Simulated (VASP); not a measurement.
Computed with PBE GGA, VASP's PBE PAW potentials (set 64) (plane waves; VASP).

Input for VASP

File KPOINTS:
```
kpoints
0
gamma
8 8 8
0 0 0
```

POSCAR:
```
ZnSe
1
    0.0000000000     2.8479036211     2.8479036211
    2.8479036211     0.0000000000     2.8479036211
    2.8479036211     2.8479036211     0.0000000000
Zn Se
1 1
Direct
  0.0000000000   0.0000000000   0.0000000000
  0.2500000000   0.2500000000   0.2500000000
```

INCAR:
```
ALGO = Normal
EDIFF = 1E-8
ENCUT = 400
GGA = PE
ISMEAR = 0
LASPH = .TRUE.
LCHARG = .FALSE.
LEPSILON = .TRUE.
LMAXMIX = 4
LREAL = .FALSE.
LWAVE = .FALSE.
NELM = 100
PREC = Accurate
SIGMA = 0.01
SYSTEM = ZnSe
```

POTCAR, in this order: Zn Se (PBE.64 set). Program: vasp_std.

Output

### OUTCAR
```


 HEAD OF MICROSCOPIC STATIC DIELECTRIC TENSOR (INDEPENDENT PARTICLE, excluding Hartree and local field effects)
 ------------------------------------------------------
           8.262395    -0.000000    -0.000000
           0.000000     8.262395     0.000000
          -0.000000     0.000000     8.262395
 ------------------------------------------------------

 MACROSCOPIC STATIC DIELECTRIC TENSOR (including local field effects in DFT)
 ------------------------------------------------------
           7.890732     0.000000     0.000000
           0.000000     7.890732     0.000000
          -0.000000    -0.000000     7.890732
 ------------------------------------------------------

 PIEZOELECTRIC TENSOR (including local field effects)  for field in x, y, z        (e  Angst)
          XX          YY          ZZ          XY          YZ          ZX
  --------------------------------------------------------------------------------
  x     0.00000     0.00000    -0.00000     0.00000    -2.08585     0.00000
  y     0.00000     0.00000     0.00000     0.00000    -0.00000    -2.08585
  z     0.00000    -0.00000     0.00000    -2.08585     0.00000     0.00000

 PIEZOELECTRIC TENSOR (including local field effects)  for field in x, y, z        (C/m^2)
          XX          YY          ZZ          XY          YZ          ZX
  --------------------------------------------------------------------------------
  x     0.00000     0.00000    -0.00000     0.00000    -0.72341     0.00000
  y     0.00000     0.00000     0.00000     0.00000    -0.00000    -0.72341
  z     0.00000    -0.00000     0.00000    -0.72341     0.00000     0.00000

 BORN EFFECTIVE CHARGES (including local field effects) (in |e|, cummulative output)
 ---------------------------------------------------------------------------------
 ion    1
    1     2.11108     0.00000     0.00000
    2     0.00000     2.11108     0.00000
    3     0.00000     0.00000     2.11108
 ion    2
    1    -2.11108     0.00000     0.00000
    2    -0.00000    -2.11108     0.00000
    3     0.00000    -0.00000    -2.11108
```
(Selected blocks of OUTCAR.)

The dielectric response may not be converged in the k-mesh; for small gaps it tends to come out too large.

The compound is ZnSe in the zinc blende structure. This cell is one point of a volume scan, at 0.98 of the reference volume.
